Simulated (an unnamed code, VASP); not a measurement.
# CrCo35: VASP beside the unnamed code, part 2 of 2

Aim: how closely do two programs agree when they are given the same cell, functional and k mesh?  The structure shown is the end of the VASP relaxation below.

VASP 6.6.1 and the unnamed code.

So far: The starting structure; VASP: relaxation, PBEsol.

## 3. The unnamed code: single point, PBEsol

Level of this step: the unnamed code beside VASP: Kohn-Sham DFT, plane waves, PBEsol (unnamed code).

The unnamed code runs on its default PAW (the set named soft_2) files.

The same cell, functional, mesh and smearing now go to the unnamed code, which takes its cutoff from its data sets.

Input file input.yaml:

```yaml
crystal:
  lattice:
    - [7.35945503, 0.0, 0.0]
    - [-3.67972752, 6.37347502, 0.0]
    - [0.0, 0.0, 7.91217175]
  atoms:
    - { symbol: Cr, position: [0.0, 0.0, 0.0], spin: 3.0 }
    - { symbol: Co, position: [0.0, 0.0, 0.5], spin: 2.0 }
    - { symbol: Co, position: [9.277e-05, 0.33389392, 0.0], spin: 2.0 }
    - { symbol: Co, position: [0.99989841, 0.33332125, 0.5], spin: 2.0 }
    - { symbol: Co, position: [9.277e-05, 0.66619885, 0.0], spin: 2.0 }
    - { symbol: Co, position: [0.99989841, 0.66657717, 0.5], spin: 2.0 }
    - { symbol: Co, position: [0.33380115, 0.99990723, 0.0], spin: 2.0 }
    - { symbol: Co, position: [0.33342283, 0.00010159, 0.5], spin: 2.0 }
    - { symbol: Co, position: [0.33380115, 0.33389392, 0.0], spin: 2.0 }
    - { symbol: Co, position: [0.33342283, 0.33332125, 0.5], spin: 2.0 }
    - { symbol: Co, position: [0.33333333, 0.66666667, 0.0], spin: 2.0 }
    - { symbol: Co, position: [0.33333333, 0.66666667, 0.5], spin: 2.0 }
    - { symbol: Co, position: [0.66610608, 0.99990723, 0.0], spin: 2.0 }
    - { symbol: Co, position: [0.66667875, 0.00010159, 0.5], spin: 2.0 }
    - { symbol: Co, position: [0.66666667, 0.33333333, 0.0], spin: 2.0 }
    - { symbol: Co, position: [0.66666667, 0.33333333, 0.5], spin: 2.0 }
    - { symbol: Co, position: [0.66610608, 0.66619885, 0.0], spin: 2.0 }
    - { symbol: Co, position: [0.66667875, 0.66657717, 0.5], spin: 2.0 }
    - { symbol: Co, position: [0.11157245, 0.22314491, 0.24984881], spin: 2.0 }
    - { symbol: Co, position: [0.11157245, 0.22314491, 0.75015119], spin: 2.0 }
    - { symbol: Co, position: [0.11080112, 0.55540057, 0.24986821], spin: 2.0 }
    - { symbol: Co, position: [0.11080112, 0.55540057, 0.75013179], spin: 2.0 }
    - { symbol: Co, position: [0.11157245, 0.88842755, 0.24984881], spin: 2.0 }
    - { symbol: Co, position: [0.11157245, 0.88842755, 0.75015119], spin: 2.0 }
    - { symbol: Co, position: [0.44393775, 0.22196888, 0.2496817], spin: 2.0 }
    - { symbol: Co, position: [0.44393775, 0.22196888, 0.7503183], spin: 2.0 }
    - { symbol: Co, position: [0.44459943, 0.55540057, 0.24986821], spin: 2.0 }
    - { symbol: Co, position: [0.44459943, 0.55540057, 0.75013179], spin: 2.0 }
    - { symbol: Co, position: [0.44459943, 0.88919888, 0.24986821], spin: 2.0 }
    - { symbol: Co, position: [0.44459943, 0.88919888, 0.75013179], spin: 2.0 }
    - { symbol: Co, position: [0.77803112, 0.22196888, 0.2496817], spin: 2.0 }
    - { symbol: Co, position: [0.77803112, 0.22196888, 0.7503183], spin: 2.0 }
    - { symbol: Co, position: [0.77803112, 0.55606225, 0.2496817], spin: 2.0 }
    - { symbol: Co, position: [0.77803112, 0.55606225, 0.7503183], spin: 2.0 }
    - { symbol: Co, position: [0.77685509, 0.88842755, 0.24984881], spin: 2.0 }
    - { symbol: Co, position: [0.77685509, 0.88842755, 0.75015119], spin: 2.0 }
hamiltonian:
  xc: pbesol
  pseudopotentials: { kind: paw }
magnetization:
  spin_polarized: true
kpoints:
  mp_grid: { grid: [5, 5, 4] }
scf:
  occupations: { method: methfessel_paxton, width: 0.2 }
  n_extra_bands: 51
output:
  forces: true
  eigenvalues: true
  write_density: true
  write_potential: true
  elf: true
  volumetric_format: npy
```

Started as:

```bash
> dft run input.yaml --threads 8 --pin off --max-ram 18432MiB --backend cpu --events-out ev --progress --plain --runs-dir out
```

Numbers of over 12 decimals in the logs are rounded to 6 here.

Log:

```text
Warning: the band count 356 (scf.n_extra_bands) hosts the net moment |M| = 73.0000 μB (N_el = 609) but caps the reachable moment at 2·n_bands − N_el = 103.0000 μB, below the 410 bands that the automatic rule leaves for it — a moment growing past the seed, or the majority channel's smearing tail, pins there with fewer empty majority states than that count leaves; raise or omit scf.n_extra_bands unless the cap is intended
scf.n_extra_bands = 51 over 305 filled bands (N_el = 609.0): the run solves 356 bands
Engine: dft, aarch64-unknown-linux-gnu
Pseudopotentials: kind: paw
Pseudopotential: Cr, paw, valence charge 14, recommended cutoff 420 eV (normal), Cr.paw
Pseudopotential: Co, paw, valence charge 17, recommended cutoff 420 eV (normal), Co.paw
Functional definition: PBEsol
  exchange = pbesol_x
  correlation = pbesol_c
Crystal: 36 atoms, lattice volume = 371.123 Å³
Basis set: ecut = 420 eV, 7203 PW (Γ), exchange–correlation on 100×100×108 points (8 copies of the dense FFT grid, shifted against one another)
Bands: 356, of which v1, the nominal top of the filled ones, is band 305 counted from 1 (304 counted from 0)
Symmetry: 12 space group operations
Space group: P-6m2 (ITA 187), of the structure as read, at distance tolerance 7.2e-5 Å
Magnetic group: BNS 187.209 (UNI 1439), of the structure as read, at distance tolerance 7.2e-5 Å
k-points: 15 of 100 (time reversal used)
Non-local potential: Cr, projectors of the file, l = 0: 3, l = 1: 2, l = 2: 3, l = 3: 1
Non-local potential: Co, projectors of the file, l = 0: 3, l = 1: 2, l = 2: 3, l = 3: 1
PAW form: soft (Blöchl's): semilocal exchange-correlation on the pseudo side does not see the compensation charge
PAW frozen core: Cr, regenerated for the run's functional, and the local potential with it (the file was generated under x = pbe(κ = 0.804, μ = 0.219515), c = pbe(β = 0.066725))
PAW frozen core: Co, regenerated for the run's functional, and the local potential with it (the file was generated under x = pbe(κ = 0.804, μ = 0.219515), c = pbe(β = 0.066725))
PAW one-centre angular grid: Cr, 590 points (default); XC on 64 Gauss nodes
PAW one-centre angular grid: Co, 590 points (default); XC on 64 Gauss nodes
Initial density: superposition of atomic densities (chi_scale 0.1, normalization cell)
Starting moments: Σ|m| = 73 μB on 36 of 36 sites
Initial wavefunctions: pseudopotential atomic-orbital guess
Functional: x = pbesol(κ = 0.804, μ = 0.123457), c = pbesol(β = 0.046)
SCF iter   1: F=—  HF=-181591.094661 eV  |F-HF|=—  |Δ(HF+E_count)|=         —  Δρ=1.15e-1 (↑1.15e-1 ↓5.39e-2)  dr2=4.98e1  dr2_m=9.87e0  M=53.253 μB ∫|m|=55.304 μB  β_m=0.30  ethr=3.10e-3  ⟨swp⟩=4.0  Hψ=31369  notcnv=0
Mixer restart at iter 1: flushing history
preconditioner: auto → Kerker (q_TF=auto, 2.963 Å⁻¹)  [metal: Δε(μ)=0.002 eV  Ē_g=4.583 eV  σ=0.200 eV  W_gap=0.01  n_scr=162 (ndim 8)  ℏωp=34.5 eV  f_vac=0.000  D(μ)=37.55/eV (n_scr^D=466)]
spin=Collinear: Kerker preconditioning applied to the charge; magnetization (m = ρ↑ − ρ↓) channel mixes plain (no charge-response kernel on spin).
SCF iter   2: F=—  HF=-181579.229012 eV  |F-HF|=—  |Δ(HF+E_count)|=    1.19e1  Δρ=5.89e-2 (↑5.89e-2 ↓3.21e-2)  dr2=9.16e0  dr2_m=5.58e0  M=54.544 μB ∫|m|=57.954 μB  β_m=0.42  ethr=3.10e-3  ⟨swp⟩=2.4  Hψ=20392  notcnv=0  defer=278
SCF iter   3: F=—  HF=-181594.383285 eV  |F-HF|=—  |Δ(HF+E_count)|=    1.52e1  Δρ=3.13e-2 (↑3.13e-2 ↓2.86e-2)  dr2=8.69e-1  dr2_m=2.89e0  M=53.014 μB ∫|m|=58.894 μB  β_m=0.71  ethr=1.50e-3  ⟨swp⟩=2.9  Hψ=20306  notcnv=0  defer=278
SCF iter   4: F=—  HF=-181604.169710 eV  |F-HF|=—  |Δ(HF+E_count)|=    9.79e0  Δρ=1.45e-2 (↑1.45e-2 ↓1.33e-2)  dr2=2.09e0  dr2_m=3.52e-2  M=51.113 μB ∫|m|=58.848 μB  β_m=0.74  ethr=1.43e-4  ⟨swp⟩=2.3  Hψ=21904  notcnv=0  defer=316
SCF iter   5: F=—  HF=-181604.135036 eV  |F-HF|=—  |Δ(HF+E_count)|=   3.47e-2  Δρ=1.07e-2 (↑3.67e-3 ↓1.07e-2)  dr2=3.64e-1  dr2_m=1.02e-1  M=50.702 μB ∫|m|=59.104 μB  β_m=0.68  ethr=1.43e-4  ⟨swp⟩=2.1  Hψ=20785  notcnv=0  defer=318
SCF iter   6: F=—  HF=-181604.116038 eV  |F-HF|=—  |Δ(HF+E_count)|=   1.90e-2  Δρ=3.33e-3 (↑2.00e-3 ↓3.33e-3)  dr2=5.18e-2  dr2_m=2.80e-3  M=50.696 μB ∫|m|=58.961 μB  β_m=0.84  ethr=5.98e-5  ⟨swp⟩=2.0  Hψ=22042  notcnv=0  defer=338
SCF iter   7: F=—  HF=-181604.135158 eV  |F-HF|=—  |Δ(HF+E_count)|=   1.91e-2  Δρ=2.95e-3 (↑2.23e-3 ↓2.95e-3)  dr2=6.14e-2  dr2_m=1.86e-3  M=50.764 μB ∫|m|=59.037 μB  β_m=0.64  ethr=8.50e-6  ⟨swp⟩=2.0  Hψ=20089  notcnv=0  defer=340
SCF iter   8: F=—  HF=-181604.129348 eV  |F-HF|=—  |Δ(HF+E_count)|=   5.81e-3  Δρ=8.48e-4 (↑4.53e-4 ↓8.48e-4)  dr2=2.87e-3  dr2_m=9.92e-4  M=50.785 μB ∫|m|=59.050 μB  β_m=0.80  ethr=8.50e-6  ⟨swp⟩=2.0  Hψ=15203  notcnv=0  defer=340
SCF iter   9: F=—  HF=-181604.129655 eV  |F-HF|=—  |Δ(HF+E_count)|=   3.07e-4  Δρ=2.95e-4 (↑1.63e-4 ↓2.95e-4)  dr2=7.25e-4  dr2_m=3.34e-5  M=50.763 μB ∫|m|=59.045 μB  β_m=0.88  ethr=4.72e-7  ⟨swp⟩=2.0  Hψ=18830  notcnv=0  defer=340
[...]
iteration 22: the input's own smearing fills from here on; a Gaussian of 0.2 eV has filled iterations ahead of it
[...]
SCF iter  31: F=—  HF=-181603.823249 eV  |F-HF|=—  |Δ(HF+E_count)|=   3.20e-6  S|Δr|=    0.00e0  Δρ=2.80e-5 (↑1.32e-5 ↓2.80e-5)  dr2=4.02e-6  dr2_m=8.04e-7  M=51.064 μB ∫|m|=59.440 μB  β_m=0.38  ethr=1.56e-9  ⟨swp⟩=2.0  Hψ=15300  notcnv=0  defer=183
SCF iter  32: F=—  HF=-181603.823249 eV  |F-HF|=—  |Δ(HF+E_count)|=   2.33e-7  S|Δr|=    0.00e0  Δρ=3.70e-5 (↑1.28e-5 ↓3.70e-5)  dr2=7.74e-6  dr2_m=6.27e-7  M=51.064 μB ∫|m|=59.440 μB  β_m=0.27  ethr=6.60e-10  ⟨swp⟩=2.0  Hψ=13090  notcnv=0  defer=183
SCF iter  33: F=—  HF=-181603.823249 eV  |F-HF|=—  |Δ(HF+E_count)|=   2.93e-7  S|Δr|=    0.00e0  Δρ=6.33e-6 (↑4.83e-6 ↓6.33e-6)  dr2=1.69e-7  dr2_m=8.08e-8  M=51.064 μB ∫|m|=59.441 μB  β_m=0.47  ethr=6.60e-10  ⟨swp⟩=1.5  Hψ=10599  notcnv=0  defer=183
SCF iter  34: F=—  HF=-181603.823249 eV  |F-HF|=—  |Δ(HF+E_count)|=   5.80e-8  S|Δr|=    0.00e0  Δρ=9.79e-6 (↑4.88e-6 ↓9.79e-6)  dr2=5.99e-7  dr2_m=3.35e-8  M=51.064 μB ∫|m|=59.440 μB  β_m=0.47  ethr=1.64e-11  ⟨swp⟩=11.8  Hψ=65949  notcnv=0
SCF iter  35: F=—  HF=-181603.823249 eV  |F-HF|=—  |Δ(HF+E_count)|=   1.29e-8  S|Δr|=    0.00e0  Δρ=1.03e-5 (↑4.08e-6 ↓1.03e-5)  dr2=6.54e-7  dr2_m=3.88e-8  M=51.064 μB ∫|m|=59.440 μB  β_m=0.36  ethr=2.78e-11  ⟨swp⟩=2.0  Hψ=14748  notcnv=0
SCF iter  36: F=—  HF=-181603.823249 eV  |F-HF|=—  |Δ(HF+E_count)|=   1.52e-8  S|Δr|=    0.00e0  Δρ=7.74e-6 (↑2.20e-6 ↓7.74e-6)  dr2=2.85e-7  dr2_m=3.84e-8  M=51.064 μB ∫|m|=59.440 μB  β_m=0.27  ethr=2.78e-11  ⟨swp⟩=2.0  Hψ=15002  notcnv=0
SCF iter  37: F=-181603.823249 eV  HF=-181603.823249 eV  |F-HF|=7.93e-8  |Δ(HF+E_count)|=   4.63e-9  S|Δr|=    0.00e0  Δρ=3.61e-6 (↑1.68e-6 ↓3.61e-6)  dr2=8.31e-8  dr2_m=7.49e-9  M=51.064 μB ∫|m|=59.440 μB  ethr=1.64e-11  ⟨swp⟩=5.6  Hψ=59555  notcnv=0
SCF 1 converged in 37 iterations: F = -181603.823249 eV  dr2 = 8.31e-8
  greatest PAW one-centre occupation: 1.001 electrons in one spin orbital (limit 2), on the Co atom at site 11 (counted from 0), in its partial waves of l = 1
this state was not tested for a lower state beside it, because cold or Methfessel-Paxton smearing, or corrected tetrahedra, fill the levels in a way that the test cannot read (fill_not_monotonic; see scf.lower_state_search)
SCF converged after 37 iterations
Magnetization: 51.0640 μB (330.0320 up, 278.9680 down)
Absolute magnetization: 59.4610 μB (∫|ρ↑−ρ↓|, with the PAW one-centre terms)
Spin contamination: 1.8304 ħ² per cell (⟨S²⟩ above its minimum at these occupations)
Per-site moments (μB) at R_I (Å): [(-1.713118, 1.004554), (1.645697, 1.005355), (1.481514, 1.002096), (1.633322, 1.003376), (1.481514, 1.002096), (1.633322, 1.003376), (1.481514, 1.002096), (1.633322, 1.003376), (1.481514, 1.002096), (1.633322, 1.003376), (1.608257, 1.003666), (1.663888, 1.004365), (1.481514, 1.002096), (1.633322, 1.003376), (1.613760, 1.003473), (1.656725, 1.005161), (1.481514, 1.002096), (1.633322, [...]
Free energy (F): -181603.823249 eV
Harris-Foulkes:  -181603.823249 eV  (|F-HF|=7.93e-8)
Internal energy: -181603.857179 eV  (E = F + TS)
E sigma→0 (E₀):  -181603.831731 eV
Entropy (-TS):   0.033930 eV (0.943 meV/atom)
Fermi energy:    19.757909 eV
--- Per-component energies (eV) ---
  E_band       = -8036.646448
  E_kinetic    = 16285.644464
  E_local      = -97760.512421  (includes V_loc(G=0)·N_el)
  E_nonlocal   = 16017.092139
  E_hartree    = 41034.733573
  E_xc         = -5682.325229
  E_vxc        = -7365.494741  (∫ρ·V_xc dr)
  E_paw        = -53055.434631  (= ΣΔE_a)
  E_vpaw       = -17282.852646  (= ΣTr[D̂ρ^β])
  E_aug_tail   = 0.002452  (compensation charges beyond the density's cutoff)
  E_ewald      = -98449.812198
  E_core_change = 6.754673  (= ΣΔE_core)
  E_smearing   = 0.033930  (= −TS)
  E_closure    = 0.000000  (closes the sum)
  Σ components = -181603.823249   (vs F -181603.823249, Δ=0.00e0)
--- Forces (eV/Å), atoms counted from 1 ---
  atom   1  Cr     0.00000000     0.00000000     0.00000000
  atom   2  Co    -0.00000000    -0.00000000     0.00000000
  atom   3  Co     0.00530370    -0.00219779     0.00000000
  atom   4  Co    -0.00592135    -0.00148951     0.00000000
  atom   5  Co     0.00074851     0.00569204     0.00000000
  atom   6  Co    -0.00425063    -0.00438329     0.00000000
  atom   7  Co    -0.00455520    -0.00349424     0.00000000
  atom   8  Co     0.00167073     0.00587279     0.00000000
  atom   9  Co    -0.00530370    -0.00219779     0.00000000
  atom  10  Co     0.00592135    -0.00148951     0.00000000
  atom  11  Co     0.00000000     0.00000000     0.00000000
  atom  12  Co     0.00000000     0.00000000     0.00000000
  atom  13  Co     0.00455520    -0.00349424     0.00000000
  atom  14  Co    -0.00167073     0.00587279     0.00000000
  atom  15  Co     0.00000000     0.00000000     0.00000000
  atom  16  Co     0.00000000    -0.00000000     0.00000000
  atom  17  Co    -0.00074851     0.00569204     0.00000000
  atom  18  Co     0.00425063    -0.00438329     0.00000000
  atom  19  Co     0.00000000    -0.00377030    -0.01116144
  atom  20  Co     0.00000000    -0.00377030     0.01116144
  atom  21  Co     0.00618968     0.00357361     0.00969222
  atom  22  Co     0.00618968     0.00357361    -0.00969222
  atom  23  Co    -0.00326518     0.00188515    -0.01116144
  atom  24  Co    -0.00326518     0.00188515     0.01116144
[...]
atom  29  Co     0.00000000    -0.00714723     0.00969222
  atom  30  Co     0.00000000    -0.00714723    -0.00969222
  atom  31  Co    -0.00007377     0.00004259    -0.00893874
  atom  32  Co    -0.00007377     0.00004259     0.00893874
  atom  33  Co     0.00000000    -0.00008519    -0.00893874
  atom  34  Co     0.00000000    -0.00008519     0.00893874
  atom  35  Co     0.00326518     0.00188515    -0.01116144
  atom  36  Co     0.00326518     0.00188515     0.01116144
  max |Σ_I F_I| component: 1.26e-17 eV/Å
--- Band table (eV; the first three rows and the last of 30) ---
  k-point 0 ↑: bands = [... 301 lower, 18.8651, 18.9080, 18.9114, 18.9274, 18.9274, 18.9305, 18.9364, 18.9364, ... 47 higher]
  k-point 1 ↑: bands = [... 301 lower, 18.8252, 18.8319, 18.8319, 18.8919, 18.9185, 18.9185, 18.9425, 18.9425, ... 47 higher]
  k-point 2 ↑: bands = [... 301 lower, 18.7454, 18.7550, 18.7550, 18.7696, 18.7704, 18.7709, 18.7709, 18.7774, ... 47 higher]
  k-point 14 ↓: bands = [... 301 lower, 20.5070, 20.5127, 20.5209, 20.5596, 20.5743, 20.7845, 20.7958, 20.8051, ... 47 higher]
```

It took 15 min on 8 threads of Arm Neoverse N1, shared host; peak memory 8.1 GiB.

In the SCF lines HF is the Harris–Foulkes energy and dr2 the Hartree energy of the density residual, in eV; the loop may stop once dr2 is under the threshold and the program's other checks hold. Hψ counts applications of the Hamiltonian.

## 4. Differences

Known differences besides the PAW data sets themselves: the data sets hold 609 valence electrons in the unnamed code (default PAW (the set named soft_2) files) and 321 in VASP; the cutoff is 420 eV in the unnamed code and 300 eV in VASP (PREC = Normal, projectors in real space); the unnamed code makes its cores anew for this functional, VASP keeps those of its PBE data sets; site moments are counted in spheres of each program's own size. Total energies have different zeros and are not compared.

The two programs side by side:

```tsv
quantity	unnamed code	VASP	difference
total moment (μB)	51.06	50.90	+0.17
moment on Cr1 (μB)	-1.71	-1.96	+0.24
moment on Co12 (μB)	1.66	1.60	+0.06
moment on Co16 (μB)	1.66	1.60	+0.06
moment on Co2 (μB)	1.65	1.59	+0.06
moment on Co8 (μB)	1.63	1.57	+0.06
moment on Co14 (μB)	1.63	1.57	+0.06
moment on Co4 (μB)	1.63	1.57	+0.06
moment on Co6 (μB)	1.63	1.57	+0.06
```

At this near-relaxed geometry the largest component of a force difference is 4 meV/Å.

## 5. Outcome

* difference in moment on Cr1 (single point, PBEsol): 0.24 μB

The difference in moment on Cr1 is 0.24 μB (single point, PBEsol). How closely two codes agree says nothing of how well the functional describes the real material.

[Lines on the potential files, build, host, timing and source positions are cut from VASP's logs without a mark.]

[Logs are printed without paths, hosts, clocks, repeated set-up lines and the standing remarks that a program may print on its own settings, such as how far it seeks lower states.]

[Hosts, paths, dates, database ids (printed as entryN), source tags and the programs' standing remarks are cut or masked in the printed files.]
